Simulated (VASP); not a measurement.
# Al5Ag19 in VASP: a series of runs, part 2 of 2

VASP 6.6.1. Earlier steps stand in the parts before.

## (4) Single point, PBE

Input file INCAR:

```
PREC = Accurate
ENCUT = 400
EDIFF = 1E-6
ISMEAR = -1
SIGMA = 0.1051
LREAL = Auto
LASPH = T
NELM = 120
ALGO = Normal
ISIF = 2
LWAVE = F
LCHARG = T
GGA = PE
LELF = T
LVHAR = T
ISYM = -1
NBANDS = 130
GGA_COMPAT = F
```

Input file KPOINTS:

```
explicit points
1
Reciprocal
  0.25000000   0.25000000   0.25000000 1
```

Input file POSCAR:

```
Al5Ag19
1.0
    7.4289630000     -0.2599610000     -0.0894670000
   -0.2599610000      7.5485870000     -0.2493150000
   -0.0894670000     -0.2493150000      7.6709390000
Ag Al
19 5
Direct
    0.5339364578      0.2824230335      0.1730829813
    0.9341348529      0.8119466994      0.4735241323
    0.4894339996      0.9668427484      0.9723436194
    0.0159003226      0.2093293322      0.5769216124
    0.2075175240      0.6008347706      0.5526104550
    0.2737938943      0.5125344891      0.2069448153
    0.6294200952      0.7697368883      0.2569889136
    0.5525630289      0.6892980214      0.6578033658
    0.8294308303      0.9544395155      0.8184347152
    0.2385008434      0.8794949203      0.2691334439
    0.6837011454      0.0867039983      0.4338007769
    0.5571010943      0.2661871443      0.7745553200
    0.1825289523      0.1115749386     -0.0076821594
    0.2893509060      0.9862813337      0.6665082447
    0.8763963172      0.9973843507      0.1755036025
    0.2066953706      0.7256745534      0.9162616162
    0.7656575959      0.4614012999      0.3932243958
    0.8642075410      0.6000713455      0.0649479606
    0.3885791048      0.2723791143      0.4773921688
    0.5018924221      0.5889008740      0.9744260293
    0.8307036018      0.2730527688      1.0307403970
    0.0929485880      0.2532899309      0.2668594823
    0.9205446041      0.5540196933      0.7359170480
    0.2353623614      0.4046484283      0.7798681605
```

The run is started by

```
cat potpaw_PBE.64/Ag/POTCAR potpaw_PBE.64/Al/POTCAR > POTCAR
mpirun -np 1 vasp_std > vasp.out
```

Wall time 42 s (1 thread of Intel Xeon 6975P-C (Granite Rapids), shared host); peak memory 0.34 GiB.

The run converged. Its results:

```
Free energy   : -67.0232 eV
Pressure      : 6.0 GPa
Largest force : 2.246 eV/Å
```

Forces in eV/Å, atoms in the order of the input:
```
Ag  -0.512 -0.251 -1.275
Ag   0.087  0.091  0.692
Ag   1.483 -0.650  0.154
Ag  -0.741 -0.186  0.703
Ag  -0.325  0.741 -1.450
Ag   0.065  1.102 -0.120
Ag  -1.974 -0.971  0.453
Ag   0.826 -0.084 -0.126
Ag   0.311 -0.097 -0.476
Ag   0.353  0.336  0.289
Ag  -0.470  0.309  1.444
Ag   1.263  0.455  0.646
Ag  -0.636  0.468 -0.887
Ag  -0.468 -0.774 -0.601
Ag   1.103 -0.767 -0.931
Ag  -1.145  0.346  0.009
Ag   0.512  0.208  0.910
Ag   0.629  0.478 -0.032
Ag  -0.946  0.409 -0.174
Al   1.360 -0.063 -0.022
Al   0.339  0.168 -1.473
Al  -0.115  0.001  0.968
Al  -1.307  0.122 -0.074
Al   0.311 -1.390  1.375
```

Stress tensor (GPa, compression positive):
```
 6.22  0.07 -0.57
 0.07  5.35 -0.34
-0.57 -0.34  6.50
```

Levels at points of the mesh, in eV from the Fermi level:
```tsv
k point	band 109	band 110	band 111	band 112	band 113	band 114	band 115	band 116
(0.25, 0.25, 0.25)	-0.83	-0.61	-0.42	-0.25	0.23	0.50	0.81	1.75
```

Caveat: the atoms stand as in a frame of molecular dynamics.

## (5) Molecular dynamics, PBE

Input file INCAR:

```
SYSTEM = Al5Ag19
PREC = Normal ; ENCUT = 350
EDIFF = 1E-5 ; ISMEAR = -1
SIGMA = 0.1051 ; LREAL = Auto
LASPH = .True. ; NELM = 120
ALGO = Normal ; ISIF = 2
LWAVE = .False. ; LCHARG = .False.
GGA = PE ; NBANDS = 130
ISYM = -1 ; IBRION = 0
NSW = 40 ; POTIM = 3.0
TEBEG = 1220.0 ; TEEND = 1220.0
NELMIN = 4 ; RANDOM_SEED = 43429 0 0
MDALGO = 3 ; LANGEVIN_GAMMA = 30 30
GGA_COMPAT = .False. ; MAXMIX = 40
```

KPOINTS is that of step 4.

Input file POSCAR:

```
Al5Ag19
1.0
    7.4289630000     -0.2599610000     -0.0894670000
   -0.2599610000      7.5485870000     -0.2493150000
   -0.0894670000     -0.2493150000      7.6709390000
Ag Al
19 5
Direct
    0.5755303385      0.2264462000      0.1422033238
    0.9388658097      0.8480141947      0.4642946811
    0.5181820111      0.9571497174      0.9764706939
    0.0031097099      0.2106312595      0.6218526256
    0.1857650799      0.5910672565      0.5357307360
    0.3032999039      0.4973613209      0.1832971637
    0.6342933812      0.7114041726      0.2794545055
    0.5079975534      0.7186052849      0.6781710931
    0.8058896041      0.9701526288      0.8152471029
    0.2789254546      0.8543157594      0.2652662613
    0.6567512291      0.1045351524      0.4568659128
    0.5765242410      0.2618387661      0.7949814734
    0.1448956433      0.1157328966      0.0122718096
    0.2950097827      0.9646046408      0.6691739229
    0.8728949427      0.9927382740      0.1982571908
    0.1650361579      0.7587829732      0.9068041907
    0.7987116265      0.4530492837      0.4142719092
    0.8804332905      0.5896152979      0.0484519347
    0.3805253807      0.2859561572      0.4796833021
    0.5231067264      0.5945590005      0.9735153568
    0.8625488178      0.2705842787      0.9867993856
    0.0386781862      0.3014904019      0.2738611315
    0.8467063492      0.5843463137      0.7156733864
    0.2342714463      0.4152249199      0.7990701635
```

Potentials or basis: VASP PAW PBE potentials, release 64 (Ag, Al).

The run is started by

```
cat potpaw_PBE.64/Ag/POTCAR potpaw_PBE.64/Al/POTCAR > POTCAR
mpirun -np 1 vasp_std > vasp.out
```

OUTCAR:

```text
SYSTEM = Al5Ag19
   PREC = Normal
   ENCUT = 350
   EDIFF = 1E-5
   ISMEAR = -1
   LREAL = Auto
   LASPH = .True.
   NELM = 120
   ISIF = 2
   GGA = PE
   ISYM = -1
   IBRION = 0
   NSW = 40
   POTIM = 3.0
   TEBEG = 1220.0
   NELMIN = 4

 ion  position               nearest neighbor table
   1  0.576  0.226  0.142-   3 2.34  21 2.48  12 2.70  11 2.71  15 2.96   6 2.98  17 3.01  19 3.02
                            20 3.19  13 3.36  18 3.56   9 3.61
   2  0.939  0.848  0.464-  15 2.43   7 2.75   5 2.83  23 2.92   4 2.93  11 2.95  10 2.98   9 3.00
                            17 3.09  14 3.09
   3  0.518  0.957  0.976-   1 2.34   9 2.49  20 2.74  12 2.78   8 2.82  14 2.86  16 2.95  10 2.98
                            15 3.09  13 3.11   7 3.21  21 3.36
   4  0.003  0.211  0.622-  24 2.54   9 2.78  22 2.81  11 2.88   2 2.93  17 2.98  14 2.98  21 3.03
                            19 3.06  23 3.17   5 3.21  13 3.29  12 3.50
   5  0.186  0.591  0.536-  24 2.52   8 2.70  19 2.82   2 2.83  23 2.90   6 2.92  14 2.99  22 3.00
                            10 3.03  16 3.05  17 3.09   4 3.21
   6  0.303  0.497  0.183-  20 2.43  22 2.52  10 2.75   7 2.90   5 2.92  19 2.93   1 2.98  24 3.00
                            16 3.19  13 3.22  18 3.42
   7  0.634  0.711  0.279-  20 2.55  17 2.63  18 2.74   2 2.75  15 2.79   6 2.90  10 2.92  11 3.18
                             3 3.21   8 3.22
   8  0.508  0.719  0.678-  20 2.51  14 2.53   5 2.70  23 2.79   3 2.82   9 2.95  16 3.15  24 3.16
                             7 3.22  19 3.57  11 3.59
   9  0.806  0.970  0.815-   3 2.49  21 2.55   4 2.78  12 2.89   8 2.95  15 2.96   2 3.00  23 3.00
[... 520 lines left out ...]

 number of electron     224.0000027 magnetization

 Free energy of the ion-electron system (eV)
  ---------------------------------------------------
  ext. energy  EPLUGINS =         0.00000000
  ---------------------------------------------------
  free energy    TOTEN  =       -67.88463530 eV

  energy without entropy =      -67.75295752  energy(sigma->0) =      -67.81879641

 E-fermi :   7.5146     XC(G=0): -11.4492

 val. band max:        7.2208838470   @ k =   0.2500   0.2500   0.2500
 cond. band min:       7.7827187557   @ k =   0.2500   0.2500   0.2500
 fundamental gap:      0.5618349086
 Fermi energy:         7.5146033643

 k-point     1 :       0.2500    0.2500    0.2500
  band No.  band energies     occupation
      1      -0.8390      2.00000
      2       0.1136      2.00000
      3       0.3597      2.00000
      4       0.5624      2.00000
      5       0.9983      2.00000
      6       1.1246      2.00000
[... 116 lines left out ...]
    123      11.1040      0.00000
    124      11.2873      0.00000
 [bands above 124 left out]

------------------------ aborting loop because EDIFF is reached ----------------------------------------

  FORCE on cell =-STRESS in cart. coord.  units (eV):
  Direction    XX          YY          ZZ          XY          YZ          ZX
  --------------------------------------------------------------------------------------
  -------------------------------------------------------------------------------------
  Total       13.9807686     14.3561857      8.1528112      2.8957718      5.2245571      0.0329171
  in kB       52.1990756     53.6007456     30.4396148     10.8117525     19.5065851      0.1229002
  external PRESSURE =      45.4131453 kB  Pullay stress =       0.0000000 kB
[... 45 lines left out ...]
  ENERGY OF THE ELECTRON-ION-THERMOSTAT SYSTEM (eV)
  ---------------------------------------------------
% ion-electron   TOTEN  =       -67.884635  see above
  kinetic energy EKIN   =         4.181805
  kin. lattice  EKIN_LAT=         0.000000  (temperature 1347.99 K)
  nose potential ES     =         0.000000
  nose kinetic   EPS    =         0.000000
  ---------------------------------------------------
  total energy   ETOTAL =       -63.702831 eV
```

CONTCAR:

```text
Al5Ag19
   1.00000000000000
     7.4289630000000004   -0.2599610000000000   -0.0894670000000000
    -0.2599610000000000    7.5485870000000004   -0.2493150000000000
    -0.0894670000000000   -0.2493150000000000    7.6709389999999997
  Ag              Al
    19     5
Direct
     0.5519342170025000    0.2300729904045410    0.1599475167563245
     0.9684420752016794    0.8708087750481934    0.5024785925190756
     0.5007215337358274    0.9160345153080922    0.9385615587143042
    -0.0137241567200946    0.2148292327500398    0.6140901360207539
     0.1812590200149709    0.5713391257497570    0.4842171440546136
     0.2896668523521383    0.4623956835489213    0.1558859853260586
[... 16 lines left out ...]
     0.8637801924586636    0.6029210514470649    0.7030094140497047
     0.1773527068763223    0.4009042434128908    0.8283175130593100

 -0.15413055E-02  0.30498028E-02  0.25632795E-02
  0.40159406E-02  0.46748044E-02 -0.33760698E-02
 -0.90609692E-03  0.28048265E-02 -0.21770477E-02
 -0.23586490E-02 -0.52005348E-02  0.49526221E-03
 -0.47370802E-03  0.26308643E-02 -0.26111269E-02
  0.27526205E-02 -0.43737304E-03 -0.58805136E-02
[... 16 lines left out ...]
  0.91713864E-02  0.90420529E-03  0.21125217E-02
  0.48363415E-02 -0.38411127E-02  0.24419414E-02

           1
   3.00000000000000
  0.10000000E+01  0.00000000E+00  0.00000000E+00  0.00000000E+00
  0.55136720E+00  0.23129974E+00  0.16098324E+00
  0.97011447E+00  0.87268330E+00  0.50123869E+00
  0.50038340E+00  0.91711048E+00  0.93774117E+00
  0.98525130E+00  0.21273087E+00  0.61420368E+00
  0.18109104E+00  0.57234620E+00  0.48322674E+00
  0.29074336E+00  0.46218316E+00  0.15359184E+00
[... 64 lines left out ...]
  0.00000000E+00  0.00000000E+00  0.00000000E+00
  0.00000000E+00  0.00000000E+00  0.00000000E+00
```

It took 7.5 min on 1 thread of Intel Xeon 6975P-C (Granite Rapids), shared host; peak memory 0.26 GiB.

Step by step:
| step | potential energy change (eV) | largest force (eV/Å) | pressure (GPa) | volume (Å³) | temperature (K) |
| --- | --- | --- | --- | --- | --- |
| 1 | 0.0000 | 4.0951 | 6.53 | 429.12 | 1261 |
| 2 | -0.1128 | 3.7179 | 6.42 | 429.12 | 1313 |
| 3 | -0.2461 | 3.3804 | 6.27 | 429.12 | 1261 |
| 4 | -0.4139 | 2.9025 | 6.09 | 429.12 | 1205 |
| 5 | -0.5622 | 2.5257 | 5.92 | 429.12 | 1150 |
| 6 | -0.6187 | 2.6105 | 5.85 | 429.12 | 1174 |
| 7 | -0.6488 | 2.5735 | 5.83 | 429.12 | 1273 |
| 8 | -0.6718 | 2.5712 | 5.79 | 429.12 | 1361 |
| 9 | -0.6432 | 2.6290 | 5.83 | 429.12 | 1405 |
| 10 | -0.6158 | 2.6501 | 5.85 | 429.12 | 1412 |
| 11 | -0.5608 | 2.7739 | 5.88 | 429.12 | 1361 |
| 12 | -0.5157 | 2.8922 | 5.96 | 429.12 | 1316 |
| 13 | -0.5080 | 2.9067 | 5.96 | 429.12 | 1318 |
| 14 | -0.5261 | 2.8336 | 5.96 | 429.12 | 1429 |
| 15 | -0.5681 | 2.6342 | 5.92 | 429.12 | 1543 |
| 16 | -0.5801 | 2.6413 | 5.91 | 429.12 | 1470 |
| 17 | -0.6001 | 2.6846 | 5.88 | 429.12 | 1253 |
| 18 | -0.6313 | 2.6724 | 5.86 | 429.12 | 1165 |
| 19 | -0.6564 | 2.6065 | 5.87 | 429.12 | 1341 |
| 20 | -0.6740 | 2.5551 | 5.92 | 429.12 | 1388 |
| 21 | -0.7305 | 2.3944 | 5.85 | 429.12 | 1225 |
| 22 | -0.8097 | 2.4136 | 5.75 | 429.12 | 1095 |
| 23 | -0.8985 | 2.4871 | 5.67 | 429.12 | 1092 |
| 24 | -0.9029 | 2.6248 | 5.69 | 429.12 | 1054 |
| 25 | -0.8016 | 2.7623 | 5.84 | 429.12 | 1025 |
| 26 | -0.7147 | 2.7689 | 5.96 | 429.12 | 948 |
| 27 | -0.6364 | 2.7567 | 6.04 | 429.12 | 885 |
| 28 | -0.5438 | 2.9314 | 6.16 | 429.12 | 849 |
| 29 | -0.4737 | 3.0126 | 6.21 | 429.12 | 944 |
| 30 | -0.4512 | 2.9996 | 6.21 | 429.12 | 1164 |
| 31 | -0.4439 | 2.9120 | 6.18 | 429.12 | 1237 |
| 32 | -0.4385 | 2.8550 | 6.13 | 429.12 | 1188 |
| 33 | -0.4707 | 2.8117 | 6.07 | 429.12 | 1121 |
| 34 | -0.5403 | 2.7960 | 5.94 | 429.12 | 1102 |
| 35 | -0.6401 | 2.9113 | 5.77 | 429.12 | 1188 |
| 36 | -0.7812 | 2.9916 | 5.58 | 429.12 | 1334 |
| 37 | -1.0142 | 2.7263 | 5.24 | 429.12 | 1437 |
| 38 | -1.2542 | 2.4522 | 4.91 | 429.12 | 1367 |
| 39 | -1.4211 | 2.2043 | 4.64 | 429.12 | 1375 |
| 40 | -1.5040 | 2.0144 | 4.54 | 429.12 | 1348 |

## (6) The runs side by side

| task | cell | cutoff (eV) | pressure (GPa) | largest force (eV/Å) |
| --- | --- | --- | --- | --- |
| single point | as given, atomic positions A | 400 | 6.6 | 3.77 |
| single point | as given, atomic positions B | 400 | 5.6 | 2.36 |
| single point | as given, atomic positions C | 400 | 6.0 | 2.25 |
| molecular dynamics | as given, atomic positions D | 350 | - | - |

Alike in all rows: level PBE; potentials or basis VASP PAW PBE potentials, release 64 (Ag, Al); no spin polarisation; k mesh 1 × 1 × 1, shifted; smearing fermi-dirac 0.1051 eV.

Caveats: the atoms stand as in a frame of molecular dynamics (at least some runs).

Total energies depend on the potentials used, so only differences within one code and one set of settings carry meaning.
